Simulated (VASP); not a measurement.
A convergence study with VASP on Si (diamond): one setting is varied, all else stays as given below, so the limit is that of these other settings. The cell's lengths are 1 % over those of the tabulated start and one atom is moved, so it is off equilibrium.

```
Si
1.0
    0.00000     2.74266     2.74266
    2.74266     0.00000     2.74266
    2.74266     2.74266     0.00000
Si
2
Direct
  0.00000   0.00000   0.00000
  0.23895   0.26105   0.26105
```

The numbers are results of PBE GGA, VASP's PBE PAW potentials (set 64) (plane waves; VASP), not measurements. The tightest run used: 1000 eV cut-off, 9×9×9 Γ-centred mesh, Gaussian smearing of 0.050 eV, potentials Si.

The reference is ENCUT = 1000, which took about 50 core-seconds. The timings are rough (shared machines, no repeats); factors under 2 mean little.

Problem. Of the settings ENCUT = 150; ENCUT = 200; ENCUT = 250; ENCUT = 300; ENCUT = 350; ENCUT = 400; ENCUT = 450; ENCUT = 500; ENCUT = 550; ENCUT = 600; ENCUT = 650; ENCUT = 700; ENCUT = 750; ENCUT = 800; ENCUT = 850; ENCUT = 1000, which is the lowest that keeps the difference from the reference in E (eV/atom) within 0.002 from there on, and what does it cost?

Solution. ENCUT = 350; its cost over the reference is about 1/5.
| setting | difference in E (eV/atom) | cost over the reference |
|---|---|---|
| ENCUT = 150 | 0.0474 | about 1/10 |
| ENCUT = 200 | 0.0220 | about 1/9 |
| ENCUT = 250 | 0.0099 | about 1/7 |
| ENCUT = 300 | 0.0031 | about 1/5 |
| ENCUT = 350 | 0.0011 | about 1/5 |
| ENCUT = 400 | 0.0002 | about 1/2 |
| ENCUT = 450 | 0.0001 | about 1/3 |
| ENCUT = 500 | 0.0001 | about 1/2 |
| ENCUT = 550 | 0.0001 | about 1/2 |
| ENCUT = 600 | 0.0000 | within a factor of 2 |
| ENCUT = 650 | 0.0000 | within a factor of 2 |
| ENCUT = 700 | 0.0000 | within a factor of 2 |
| ENCUT = 750 | 0.0000 | within a factor of 2 |
| ENCUT = 800 | 0.0000 | within a factor of 2 |
| ENCUT = 850 | 0.0000 | within a factor of 2 |
| ENCUT = 1000 | 0.0000 | reference |

Left out are rungs that failed or repeat a setting and relaxations that didn't move; long series are thinned to 24 rows.

The compound is Si in the diamond structure. The cell was not relaxed at this level, it is distorted from the ideal structure.
